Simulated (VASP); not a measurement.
# MnIr (Fm-3m) in VASP: single point with r2SCAN

Aim: the single point of MnIr with r2SCAN.

Program: VASP 6.6.1. These are calculated values, not measurements. Logs are shortened: lines on timing, memory, paths and dates and some standing lists are left out, and cuts for length are marked.

### 1 The cell of the first run

The structure is cubic, space group Fm-3m (No. 225). The conventional cell has a = 4.818 Å, b = 4.818 Å, c = 4.818 Å, α = 90.00°, β = 90.00°, γ = 90.00°. Mn (site symmetry m-3m) has 6 Ir at 2.41 Å within 3.2 Å. Ir (site symmetry m-3m) has 6 Mn at 2.41 Å within 3.2 Å.

### 2 Single point, r2SCAN

Input file POSCAR:

```
MnIr
1.0
    0.0000000000      2.4092370000      2.4092370000
    2.4092370000      0.0000000000      2.4092370000
    2.4092370000      2.4092370000      0.0000000000
Mn Ir
1 1
Direct
    0.0000000000      0.0000000000      0.0000000000
    0.5000000000      0.5000000000      0.5000000000
```

Input file INCAR.step1:

```
PREC     = Accurate       # precision mode
ENCUT    = 550            # plane-wave cutoff, eV
ISMEAR   = -1             # smearing method
SIGMA    = 0.1            # smearing width, eV
LREAL    = F              # projectors in reciprocal space
LASPH    = T              # aspherical terms in the spheres
NELM     = 120            # most SCF steps
NBANDS   = 18             # bands
GGA      = PE             # functional
ALGO     = Normal         # electronic algorithm
EDIFF    = 1E-5           # SCF threshold, eV
LWAVE    = T              # write WAVECAR
LCHARG   = F              # write CHGCAR
GGA_COMPAT= F
```

Input file INCAR.step2:

```
PREC     = Accurate       # precision mode
ENCUT    = 550            # plane-wave cutoff, eV
EDIFF    = 1E-6           # SCF threshold, eV
ISMEAR   = -1             # smearing method
SIGMA    = 0.1            # smearing width, eV
LREAL    = F              # projectors in reciprocal space
LASPH    = T              # aspherical terms in the spheres
NELM     = 120            # most SCF steps
ALGO     = Normal         # electronic algorithm
ISIF     = 2              # what is computed and relaxed
LWAVE    = F              # write WAVECAR
LCHARG   = F              # write CHGCAR
METAGGA  = R2SCAN         # meta-GGA
LMIXTAU  = T            
NBANDS   = 18             # bands
ISTART   = 1            
GGA_COMPAT= F
```

Input file KPOINTS:

```
Automatic mesh
0
Gamma
  12 12 12
```

Potentials or basis: VASP PAW PBE potentials, release 64 (Mn_pv, Ir).

Run with:

```bash
$ cat potpaw_PBE.64/Mn_pv/POTCAR potpaw_PBE.64/Ir/POTCAR > POTCAR
$ cp INCAR.step1 INCAR
$ mpirun -np 1 vasp_std > vasp.out
$ cp INCAR.step2 INCAR
$ mpirun -np 1 vasp_std > vasp.out
```

OUTCAR:

```text
PREC = Accurate
   ENCUT = 550
   EDIFF = 1E-6
   ISMEAR = -1
   LREAL = F
   LASPH = T
   NELM = 120
   ISIF = 2
   METAGGA = R2SCAN
   ISTART = 1

 ion  position               nearest neighbor table
   1  0.000  0.000  0.000-   2 2.41   2 2.41   2 2.41   2 2.41   2 2.41   2 2.41
   2  0.500  0.500  0.500-   1 2.41   1 2.41   1 2.41   1 2.41   1 2.41   1 2.41

  LATTYP: Found a face centered cubic cell.
 ALAT       =     4.8184740000

  Lattice vectors:

 A1 = (   0.0000000000,   2.4092370000,   2.4092370000)
 A2 = (   2.4092370000,   0.0000000000,   2.4092370000)
 A3 = (   2.4092370000,   2.4092370000,   0.0000000000)

Analysis of symmetry for initial positions (statically):
=====================================================================
 Subroutine PRICEL returns:
 Original cell was already a primitive cell.

 Routine SETGRP: Setting up the symmetry group for a
 face centered cubic supercell.

 Subroutine GETGRP returns: Found 48 space group operations
 (whereof 48 operations were pure point group operations)
 out of a pool of 48 trial point group operations.

The static configuration has the point symmetry O_h .

Analysis of symmetry for dynamics (positions and initial velocities):
=====================================================================
 Subroutine PRICEL returns:
 Original cell was already a primitive cell.

 Routine SETGRP: Setting up the symmetry group for a
 face centered cubic supercell.

 Subroutine GETGRP returns: Found 48 space group operations
 (whereof 48 operations were pure point group operations)
 out of a pool of 48 trial point group operations.

The dynamic configuration has the point symmetry O_h .

 Subroutine INISYM returns: Found 48 space group operations
 (whereof 48 operations are pure point group operations),
 and found     1 'primitive' translations

----------------------------------------------------------------------------------------

                                     Primitive cell

  volume of cell :      27.9685

  direct lattice vectors                    reciprocal lattice vectors
     0.000000000  2.409237000  2.409237000    -0.207534585  0.207534585  0.207534585
     2.409237000  0.000000000  2.409237000     0.207534585 -0.207534585  0.207534585
     2.409237000  2.409237000  0.000000000     0.207534585  0.207534585 -0.207534585

  length of vectors
     3.407175640  3.407175640  3.407175640     0.359460445  0.359460445  0.359460445

  position of ions in fractional coordinates (direct lattice)
     0.000000000  0.000000000  0.000000000
     0.500000000  0.500000000  0.500000000

  ion indices of the primitive-cell ions
   primitive index   ion index
                 1           1
                 2           2

----------------------------------------------------------------------------------------

 KPOINTS: Automatic mesh

Automatic generation of k-mesh.
 Grid dimensions read from file:
 generate k-points for:   12   12   12

 Generating k-lattice:

  Cartesian coordinates                     Fractional coordinates (reciprocal lattice)
    -0.017294549  0.017294549  0.017294549     0.083333333  0.000000000  0.000000000
     0.017294549 -0.017294549  0.017294549     0.000000000  0.083333333  0.000000000
     0.017294549  0.017294549 -0.017294549     0.000000000  0.000000000  0.083333333

  Length of vectors
     0.029955037  0.029955037  0.029955037

  Shift w.r.t. Gamma in fractional coordinates (k-lattice)
     0.000000000  0.000000000  0.000000000

 Subroutine IBZKPT returns following result:
 ===========================================

 Found     72 irreducible k-points:

 Following reciprocal coordinates:
            Coordinates               Weight
  0.000000  0.000000  0.000000      1.000000
  0.083333  0.000000  0.000000      8.000000
  0.166667  0.000000  0.000000      8.000000
  0.250000  0.000000  0.000000      8.000000
  0.333333  0.000000  0.000000      8.000000
  0.416667  0.000000  0.000000      8.000000
[... 16 lines left out ...]
  0.500000  0.166667  0.000000     24.000000
 -0.416667  0.166667  0.000000     24.000000
 [... further k-points ...]
   k-points           NKPTS =     72   k-points in BZ     NKDIM =     72   number of bands    NBANDS=     18
   number of dos      NEDOS =    301   number of ions     NIONS =      2
   total plane-waves  NPLWV =  21952
   dimension x,y,z NGX =    28 NGY =   28 NGZ =   28
   dimension x,y,z NGXF=    56 NGYF=   56 NGZF=   56
   ions per type =               1   1
   NGX,Y,Z   is equivalent  to a cutoff of  13.66, 13.66, 13.66 a.u.
   NGXF,Y,Z  is equivalent  to a cutoff of  27.32, 27.32, 27.32 a.u.
 SYSTEM =  unknown system
   PREC   = accura    normal or accurate (medium, high low for compatibility)
   ISTART =      1    job   : 0-new  1-cont  2-samecut
   ICHARG =      0    charge: 1-file 2-atom 10-const
   ISPIN  =      1    spin polarized calculation?
   LNONCOLLINEAR =      F non collinear calculations
   LSORBIT =      F    spin-orbit coupling
   LASPH  =      T    aspherical Exc in radial PAW
   ENCUT  =  550.0 eV  40.42 Ry    6.36 a.u.   6.52  6.52  6.52*2*pi/ulx,y,z
   NELM   =    120;   NELMIN=  2; NELMDL=  0     # of ELM steps
   EDIFF  = 0.1E-05   stopping-criterion for ELM
   LREAL  =      F    real-space projection
   EDIFFG = 0.1E-04   stopping-criterion for IOM
   NSW    =      0    number of steps for IOM
   IBRION =     -1    ionic relax: 0-MD 1-quasi-New 2-CG
   NFREE  =      0    steps in history (QN), initial steepest desc. (CG)
   ISIF   =      2    stress and relaxation
   ISYM   =      2    0-nonsym 1-usesym 2-fastsym
   POTIM  = 0.5000    time-step for ionic-motion
   TEBEG  =    0.0;   TEEND  =   0.0 temperature during run
   PSTRESS=    0.0 pullay stress
   NELECT =      22.0000    total number of electrons
   NUPDOWN=      -1.0000    fix difference up-down
   EMIN   =  10.00;   EMAX   =-10.00  energy-range for DOS
   EFERMI =   0.00;   METHOD = LEGACY
   ISMEAR =    -1;   SIGMA  =   0.10  broadening in eV -4-tet -1-fermi 0-gaus
   EFERMI_NEDOS =   21; number of points for ismear=-14 and -15
   IALGO  =     38    algorithm
   IMIX   =      4    mixing-type and parameters
     AMIX     =   0.40;   BMIX     =  1.00
     AMIX_MAG =   1.60;   BMIX_MAG =  1.00
  volume/ion in A,a.u.               =      13.98        94.37
  Fermi-wavevector in a.u.,A,eV,Ry     =   1.511215  2.855782 31.072580  2.283770
  Thomas-Fermi vector in A             =   2.621302
   LORBIT       =      0    0 simple, 1 ext, 2 COOP (PROOUT), +10 PAW based schemes
   METAGGA = R2SCAN    functional components
   LHFCALC =     F    Hartree Fock is set to
   AEXX    =    0.0000 exact exchange contribution
   IVDW    =     0    specifies the selected vdW correction
   LEPSILON=     F    determine dielectric tensor
   LRPA    =     F    only Hartree local field effects (RPA)
 non-spin polarized calculation
  energy-cutoff  :      550.00
  volume of cell :       27.97
 maximum number of plane-waves:       869
 NGX is ok and might be reduce to    28
   NGX = 13   NGY = 13   NGZ = 13

 number of electron      22.0000010 magnetization

 Free energy of the ion-electron system (eV)
  ---------------------------------------------------
  ext. energy  EPLUGINS =         0.00000000
  ---------------------------------------------------
  free energy    TOTEN  =       -64.82872169 eV

  energy without entropy =      -64.69648781  energy(sigma->0) =      -64.76260475

 E-fermi :   8.8086     XC(G=0): -14.2883

 val. band max:        8.8069535948   @ k =   0.3333   0.2500   0.0000
 cond. band min:       8.8142589534   @ k =  -0.3333   0.5000   0.1667
 fundamental gap:      0.0073053586
 Fermi energy:         8.8085737153

 k-point     1 :       0.0000    0.0000    0.0000
  band No.  band energies     occupation
      1     -41.1832      2.00000
      2     -41.1832      2.00000
      3     -41.1832      2.00000
      4      -0.6463      2.00000
      5       3.3306      2.00000
      6       3.3306      2.00000
[... 10 lines left out ...]
     17      21.4019      0.00000
     18      21.4019      0.00000

 k-point     2 :       0.0833    0.0000    0.0000
  band No.  band energies     occupation
      1     -41.1855      2.00000
      2     -41.1843      2.00000
      3     -41.1843      2.00000
      4      -0.4652      2.00000
      5       3.4161      2.00000
      6       3.4161      2.00000
[... 10 lines left out ...]
     17      21.6627      0.00000
     18      21.6627      0.00000

 k-point     3 :       0.1667    0.0000    0.0000
  band No.  band energies     occupation
      1     -41.1919      2.00000
      2     -41.1871      2.00000
      3     -41.1871      2.00000
      4       0.0610      2.00000
      5       3.6605      2.00000
      6       3.6605      2.00000
[... 10 lines left out ...]
     17      22.2762      0.00000
     18      22.2762      0.00000

 k-point     4 :       0.2500    0.0000    0.0000
  band No.  band energies     occupation
      1     -41.2005      2.00000
      2     -41.1910      2.00000
      3     -41.1910      2.00000
      4       0.8684      2.00000
      5       3.9034      2.00000
      6       4.0326      2.00000
[... 375 lines left out ...]
      4       2.4120      2.00000
      5       3.6058      2.00000
      6       4.4172      2.00000
[... 10 lines left out ...]
     17      19.8967      0.00000
     18      22.7903      0.00000

 k-point    23 :       0.5000    0.1667    0.0000
  band No.  band energies     occupation
      1     -41.2119      2.00000
      2     -41.1984      2.00000
      3     -41.1967      2.00000
      4       2.9215      2.00000
      5       4.1967      2.00000
      6       4.7387      2.00000
[... 10 lines left out ...]
     17      19.9330      0.00000
     18      22.9844      0.00000

 k-point    24 :      -0.4167    0.1667    0.0000
  band No.  band energies     occupation
      1     -41.2131      2.00000
      2     -41.1985      2.00000
      3     -41.1973      2.00000
      4       3.0112      2.00000
      5       4.4237      2.00000
      6       4.5937      2.00000
[... 10 lines left out ...]
     17      20.6020      0.00000
     18      23.0717      0.00000

 [... further k-points ...]

------------------------ aborting loop because EDIFF is reached ----------------------------------------

  FORCE on cell =-STRESS in cart. coord.  units (eV):
  Direction    XX          YY          ZZ          XY          YZ          ZX
  --------------------------------------------------------------------------------------
  -------------------------------------------------------------------------------------
  Total        0.7912116      0.7912116      0.7912116     -0.0000000     -0.0000000      0.0000000
  in kB       45.3246708     45.3246708     45.3246708     -0.0000000     -0.0000000      0.0000000
  external PRESSURE =      45.3246708 kB  Pullay stress =       0.0000000 kB

 VOLUME and BASIS-vectors are now :
 -----------------------------------------------------------------------------
  energy-cutoff  :      550.00
  volume of cell :       27.97
      direct lattice vectors                 reciprocal lattice vectors
     0.000000000  2.409237000  2.409237000    -0.207534585  0.207534585  0.207534585
     2.409237000  0.000000000  2.409237000     0.207534585 -0.207534585  0.207534585
     2.409237000  2.409237000  0.000000000     0.207534585  0.207534585 -0.207534585

 POSITION                                       TOTAL-FORCE (eV/Angst)
 -----------------------------------------------------------------------------------
      0.00000      0.00000      0.00000         0.000000      0.000000     -0.000000
      2.40924      2.40924      2.40924        -0.000000      0.000000      0.000000
 -----------------------------------------------------------------------------------
    total drift:                               -0.000000      0.000000      0.000000

  FREE ENERGIE OF THE ION-ELECTRON SYSTEM (eV)
  ---------------------------------------------------
  free  energy   TOTEN  =       -64.8287216947 eV

  energy  without entropy=      -64.6964878092  energy(sigma->0) =      -64.76260475
```

Wall time 2.8 min (1 thread of Intel Xeon 8481C, shared host); peak memory 0.2 GiB.

Results:

```
Free energy            : -64.8287 eV
Pressure               : 4.5 GPa
Band gap on the k mesh : zero (bands 11 and 12 overlap by 2.04 eV)
```

Levels at points of the mesh, in eV from the Fermi level:
| k point | band 8 | band 9 | band 10 | band 11 | band 12 | band 13 | band 14 | band 15 |
| --- | --- | --- | --- | --- | --- | --- | --- | --- |
| (0.00, 0.00, 0.00) | -4.95 | -4.95 | 1.46 | 1.46 | 1.46 | 3.10 | 3.10 | 10.90 |
| (0.50, 0.00, 0.00) | -1.65 | -1.65 | -1.64 | -1.64 | -0.57 | -0.57 | 0.37 | 0.98 |
| (0.50, 0.50, 0.00) | -1.23 | -1.23 | -1.21 | -0.18 | -0.18 | 1.65 | 3.01 | 5.27 |

Caveat: the cell stands under pressure; the PAW data sets were made with another functional, which shifts forces and pressure a little; spin-orbit coupling is left out, which moves the levels of the heavy elements; the run has no spin polarisation. Spin polarisation is off, so any magnetic state and its effect on volume and gap are missing.
